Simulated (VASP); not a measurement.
Here is the system:

```
CELL_PARAMETERS angstrom
      4.07587    -2.29304     0.00000
      4.07587     2.29304     0.00000
      2.86030     0.00000     3.62835
ATOMIC_POSITIONS crystal
  Bi 0.23400 0.23400 0.23400
  Bi 0.77178 0.77178 0.76600
```

All values below come from PBE GGA with D4 dispersion, VASP's PBE PAW potentials (set 64) (plane waves; VASP 6.6.1). Run with 400 eV cut-off, 9×9×9 Γ-centred mesh, first-order Methfessel-Paxton smearing of 0.10 eV, potentials Bi_d.

Question: Which forces act on the atoms, in eV/Å?

Answer: 
```tsv
atom	Fx	Fy	Fz
Bi1	0.654	0.000	0.020
Bi2	-0.654	0.000	-0.020
```

Question: Give the stress tensor in GPa (positive for a compressed cell).

Answer: 
```
 3.03   0.00  -1.39
 0.00   0.75   0.00
-1.39   0.00   2.69
```
The pressure is its mean diagonal, 2.16 GPa.

The compound is Bi in the a7 structure. The cell was not relaxed at this level. The run is one of a series of settings (IVDW = 13 against the base run), some of them coarse on purpose.
